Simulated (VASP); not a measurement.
# CdSe in VASP: single point with PBEsol

Aim: the single point of CdSe with PBEsol.

Program: VASP 6.6.1. These are calculated values, not measurements. Logs are shortened: lines on timing, memory, paths and dates and some standing lists are left out, and cuts for length are marked.

## 1. The cell of the first run

The cell holds a sheet with vacuum, 2 atoms: a = 4.536 Å, b = 4.406 Å, c = 24.400 Å, α = 90.00°, β = 90.00°, γ = 120.98°.

## 2. Single point, PBEsol

Input file INCAR:

```
SYSTEM = CdSe
PREC = Accurate ; ENCUT = 520
EDIFF = 1E-7 ; ISMEAR = 0
SIGMA = 0.02 ; LREAL = .False.
LASPH = .True. ; NELM = 80
ALGO = Normal ; ISIF = 2
LWAVE = .False. ; LCHARG = .False.
LDIPOL = .True. ; IDIPOL = 3
DIPOL = 0.5 0.5 0.410 ; GGA = PS
NBANDS = 16
```

Input file KPOINTS:

```
Automatic mesh
0
Gamma
  9 9 1
  0 0 0
```

Input file POSCAR:

```
CdSe
1.0
    4.5359150824      0.0000000000      0.0000000000
   -2.2679575412      3.7771323950      0.0000000000
    0.0000000000      0.0000000000     24.4000000000
Cd Se
1 1
Direct
    0.3305016334      0.6610032668      0.4098329927
    0.6694983666      0.3389967332      0.4098391385
```

Potentials or basis: VASP PAW PBE potentials, release 64 (Cd, Se).

Launch:

```
> cat potpaw_PBE.64/Cd/POTCAR potpaw_PBE.64/Se/POTCAR > POTCAR
> mpirun -np 1 vasp_std > vasp.out
```

OUTCAR:

```text
SYSTEM = CdSe
   PREC = Accurate
   ENCUT = 520
   EDIFF = 1E-7
   ISMEAR = 0
   LREAL = .False.
   LASPH = .True.
   NELM = 80
   ISIF = 2
   GGA = PS

 ion  position               nearest neighbor table
   1  0.331  0.661  0.410-   2 2.56   2 2.57   2 2.57
   2  0.669  0.339  0.410-   1 2.56   1 2.57   1 2.57

  Warning from LATTYP: Monoclinic adjustment (A1->A3, A2->A1, A3->A2)!
  LATTYP: Found a base centered orthorhombic cell.
 ALAT       =     4.5359150824
 B/A-ratio  =     1.6654334688
 C/A-ratio  =     5.3792894172

  Lattice vectors:

 A1 = (   2.2679575412,  -3.7771323950,   0.0000000000)
 A2 = (   2.2679575412,   3.7771323950,   0.0000000000)
 A3 = (   0.0000000000,   0.0000000000,  24.4000000000)

Analysis of symmetry for initial positions (statically):
=====================================================================
 Subroutine PRICEL returns:
 Original cell was already a primitive cell.

 Routine SETGRP: Setting up the symmetry group for a
 base centered orthorhombic supercell.

 Subroutine GETGRP returns: Found  2 space group operations
 (whereof  2 operations were pure point group operations)
 out of a pool of  8 trial point group operations.

The static configuration has the point symmetry C_1h.

Analysis of symmetry for dynamics (positions and initial velocities):
=====================================================================
 Subroutine PRICEL returns:
 Original cell was already a primitive cell.

 Routine SETGRP: Setting up the symmetry group for a
 base centered orthorhombic supercell.

 Subroutine GETGRP returns: Found  2 space group operations
 (whereof  2 operations were pure point group operations)
 out of a pool of  8 trial point group operations.

The dynamic configuration has the point symmetry C_1h.

 Subroutine INISYM returns: Found  2 space group operations
 (whereof  2 operations are pure point group operations),
 and found     1 'primitive' translations

----------------------------------------------------------------------------------------

                                     Primitive cell

  volume of cell :     418.0391

  direct lattice vectors                    reciprocal lattice vectors
     4.535915082  0.000000000  0.000000000     0.220462681  0.132375556  0.000000000
    -2.267957541  3.777132395  0.000000000     0.000000000  0.264751112  0.000000000
     0.000000000  0.000000000 24.400000000     0.000000000  0.000000000  0.040983607

  length of vectors
     4.535915082  4.405719072 24.400000000     0.257151865  0.264751112  0.040983607

  position of ions in fractional coordinates (direct lattice)
     0.330501633  0.661003267  0.409832993
     0.669498367  0.338996733  0.409839138

  ion indices of the primitive-cell ions
   primitive index   ion index
                 1           1
                 2           2

----------------------------------------------------------------------------------------

 KPOINTS: Automatic mesh

Automatic generation of k-mesh.
 Grid dimensions read from file:
 generate k-points for:    9    9    1

 Generating k-lattice:

  Cartesian coordinates                     Fractional coordinates (reciprocal lattice)
     0.024495853  0.014708395  0.000000000     0.111111111 -0.000000000  0.000000000
     0.000000000  0.029416790  0.000000000     0.000000000  0.111111111  0.000000000
     0.000000000  0.000000000  0.040983607     0.000000000  0.000000000  1.000000000

  Length of vectors
     0.028572429  0.029416790  0.040983607

  Shift w.r.t. Gamma in fractional coordinates (k-lattice)
     0.000000000  0.000000000  0.000000000

 Subroutine IBZKPT returns following result:
 ===========================================

 Found     25 irreducible k-points:

 Following reciprocal coordinates:
            Coordinates               Weight
  0.000000  0.000000  0.000000      1.000000
  0.111111 -0.000000  0.000000      4.000000
  0.222222  0.000000  0.000000      4.000000
  0.333333  0.000000  0.000000      4.000000
  0.444444  0.000000  0.000000      4.000000
  0.000000  0.111111  0.000000      2.000000
[... 16 lines left out ...]
  0.333333  0.333333  0.000000      2.000000
  0.000000  0.444444  0.000000      2.000000
   k-points           NKPTS =     25   k-points in BZ     NKDIM =     25   number of bands    NBANDS=     16
   number of dos      NEDOS =    301   number of ions     NIONS =      2
   total plane-waves  NPLWV = 248832
   dimension x,y,z NGX =    36 NGY =   36 NGZ =  192
   dimension x,y,z NGXF=    72 NGYF=   72 NGZF=  384
   ions per type =               1   1
   NGX,Y,Z   is equivalent  to a cutoff of  13.19, 13.58, 13.08 a.u.
   NGXF,Y,Z  is equivalent  to a cutoff of  26.39, 27.17, 26.16 a.u.
 SYSTEM =  CdSe
   PREC   = accura    normal or accurate (medium, high low for compatibility)
   ISTART =      0    job   : 0-new  1-cont  2-samecut
   ICHARG =      2    charge: 1-file 2-atom 10-const
   ISPIN  =      1    spin polarized calculation?
   LNONCOLLINEAR =      F non collinear calculations
   LSORBIT =      F    spin-orbit coupling
   LASPH  =      T    aspherical Exc in radial PAW
   ENCUT  =  520.0 eV  38.22 Ry    6.18 a.u.   8.43  8.19 45.37*2*pi/ulx,y,z
   NELM   =     80;   NELMIN=  2; NELMDL= -5     # of ELM steps
   EDIFF  = 0.1E-06   stopping-criterion for ELM
   LREAL  =      F    real-space projection
   EDIFFG = 0.1E-05   stopping-criterion for IOM
   NSW    =      0    number of steps for IOM
   IBRION =     -1    ionic relax: 0-MD 1-quasi-New 2-CG
   NFREE  =      0    steps in history (QN), initial steepest desc. (CG)
   ISIF   =      2    stress and relaxation
   ISYM   =      2    0-nonsym 1-usesym 2-fastsym
   POTIM  = 0.5000    time-step for ionic-motion
   TEBEG  =    0.0;   TEEND  =   0.0 temperature during run
   PSTRESS=    0.0 pullay stress
   NELECT =      18.0000    total number of electrons
   NUPDOWN=      -1.0000    fix difference up-down
   EMIN   =  10.00;   EMAX   =-10.00  energy-range for DOS
   EFERMI =   0.00;   METHOD = LEGACY
   ISMEAR =     0;   SIGMA  =   0.02  broadening in eV -4-tet -1-fermi 0-gaus
   EFERMI_NEDOS =   21; number of points for ismear=-14 and -15
   IALGO  =     38    algorithm
   IMIX   =      4    mixing-type and parameters
     AMIX     =   0.40;   BMIX     =  1.00
     AMIX_MAG =   1.60;   BMIX_MAG =  1.00
  volume/ion in A,a.u.               =     209.02      1410.53
  Fermi-wavevector in a.u.,A,eV,Ry     =   0.573799  1.084323  4.479659  0.329246
  Thomas-Fermi vector in A             =   1.615228
   LORBIT       =      0    0 simple, 1 ext, 2 COOP (PROOUT), +10 PAW based schemes
   GGA     = PS    functional components
   LHFCALC =     F    Hartree Fock is set to
   AEXX    =    0.0000 exact exchange contribution
   IVDW    =     0    specifies the selected vdW correction
   LEPSILON=     F    determine dielectric tensor
   LRPA    =     F    only Hartree local field effects (RPA)
 non-spin polarized calculation
 Gauss-broadening in eV      SIGMA  =   0.02
  energy-cutoff  :      520.00
  volume of cell :      418.04
 maximum number of plane-waves:     11302
 NGX is ok and might be reduce to    36
   NGX = 17   NGY = 17   NGZ = 91

 dipolmoment           0.000000      0.000000     -0.000000 electrons x Angstroem

 number of electron      18.0000001 magnetization

 dipolmoment           0.000000      0.000000      0.000030 electrons x Angstroem

 Free energy of the ion-electron system (eV)
  ---------------------------------------------------
  ext. energy  EPLUGINS =         0.00000000
  ---------------------------------------------------
  free energy    TOTEN  =        -5.51150450 eV

  energy without entropy =       -5.51150450  energy(sigma->0) =       -5.51150450

 E-fermi :  -4.8263     XC(G=0):  -1.6570

 val. band max:       -4.9297244803   @ k =   0.0000   0.0000   0.0000
 cond. band min:      -4.0018651075   @ k =   0.0000   0.0000   0.0000
 fundamental gap:      0.9278593729
 Fermi energy:        -4.8262821178

 k-point     1 :       0.0000    0.0000    0.0000
  band No.  band energies     occupation
      1     -16.8206      2.00000
      2     -12.7807      2.00000
      3     -12.7782      2.00000
      4     -12.3551      2.00000
      5     -12.3543      2.00000
      6     -12.1694      2.00000
[... 8 lines left out ...]
     15       1.3411      0.00000
     16       1.4711      0.00000

 k-point     2 :       0.1111   -0.0000    0.0000
  band No.  band energies     occupation
      1     -16.7870      2.00000
      2     -12.7703      2.00000
      3     -12.7492      2.00000
      4     -12.3643      2.00000
      5     -12.3556      2.00000
      6     -12.1622      2.00000
[... 8 lines left out ...]
     15       1.3348      0.00000
     16       1.7901      0.00000

 k-point     3 :       0.2222    0.0000    0.0000
  band No.  band energies     occupation
      1     -16.7006      2.00000
      2     -12.7229      2.00000
      3     -12.6824      2.00000
      4     -12.3876      2.00000
      5     -12.3583      2.00000
      6     -12.1435      2.00000
[... 8 lines left out ...]
     15       1.5323      0.00000
     16       2.3455      0.00000

 k-point     4 :       0.3333    0.0000    0.0000
  band No.  band energies     occupation
      1     -16.6004      2.00000
      2     -12.6449      2.00000
      3     -12.5993      2.00000
      4     -12.4133      2.00000
      5     -12.3615      2.00000
      6     -12.1190      2.00000
[... 8 lines left out ...]
     15       2.1928      0.00000
     16       2.7726      0.00000
[... 324 lines left out ...]
 k-point    22 :       0.2222    0.3333    0.0000
  band No.  band energies     occupation
      1     -16.5117      2.00000
      2     -12.5842      2.00000
      3     -12.5037      2.00000
      4     -12.4269      2.00000
      5     -12.3765      2.00000
      6     -11.9708      2.00000
[... 8 lines left out ...]
     15       3.3621      0.00000
     16       3.3746      0.00000

 k-point    23 :       0.3333    0.3333    0.0000
  band No.  band energies     occupation
      1     -16.4919      2.00000
      2     -12.5630      2.00000
      3     -12.5221      2.00000
      4     -12.4265      2.00000
      5     -12.3809      2.00000
      6     -11.9533      2.00000
[... 8 lines left out ...]
     15       3.6056      0.00000
     16       3.8193      0.00000

 k-point    24 :       0.0000    0.4444    0.0000
  band No.  band energies     occupation
      1     -16.5430      2.00000
      2     -12.5439      2.00000
      3     -12.5355      2.00000
      4     -12.4296      2.00000
      5     -12.3667      2.00000
      6     -12.0291      2.00000
[... 8 lines left out ...]
     15       3.0388      0.00000
     16       3.3581      0.00000

 [... further k-points ...]

------------------------ aborting loop because EDIFF is reached ----------------------------------------

 vacuum level on the upper side and lower side of the slab       (xc-potential included)        -0.007        -0.007

  FORCE on cell =-STRESS in cart. coord.  units (eV):
  Direction    XX          YY          ZZ          XY          YZ          ZX
  --------------------------------------------------------------------------------------
  -------------------------------------------------------------------------------------
  Total       -1.2677110     -0.5581804     -0.0018475      0.0000000     -0.0000201      0.0000000
  in kB       -4.8586306     -2.1392828     -0.0070806      0.0000000     -0.0000772      0.0000000
  external PRESSURE =      -2.3349980 kB  Pullay stress =       0.0000000 kB

 VOLUME and BASIS-vectors are now :
 -----------------------------------------------------------------------------
  energy-cutoff  :      520.00
  volume of cell :      418.04
      direct lattice vectors                 reciprocal lattice vectors
     4.535915082  0.000000000  0.000000000     0.220462681  0.132375556  0.000000000
    -2.267957541  3.777132395  0.000000000     0.000000000  0.264751112  0.000000000
     0.000000000  0.000000000 24.400000000     0.000000000  0.000000000  0.040983607

 POSITION                                       TOTAL-FORCE (eV/Angst)
 -----------------------------------------------------------------------------------
     -0.00000      2.49670      9.99993        -0.000000     -0.002952      0.000375
      2.26796      1.28044     10.00007         0.000000      0.002952     -0.000375
 -----------------------------------------------------------------------------------
    total drift:                               -0.000000     -0.000189      0.000832

  FREE ENERGIE OF THE ION-ELECTRON SYSTEM (eV)
  ---------------------------------------------------
  free  energy   TOTEN  =        -5.5115044997 eV

  energy  without entropy=       -5.5115044997  energy(sigma->0) =       -5.51150450

 vacuum level on the upper side and lower side of the slab         0.840         0.840
```

Wall time 2.6 min (1 thread of Intel Xeon 6975P-C (Granite Rapids), shared host); peak memory 0.64 GiB.

What came out:

```
Free energy            : -5.5115 eV
Band gap on the k mesh : 0.93 eV, direct
```

Forces on the atoms (eV/Å):
```
Cd   0.000 -0.003  0.000
Se   0.000  0.003  0.000
```

Caveat: the PAW data sets were made with another functional, which shifts forces and pressure a little.
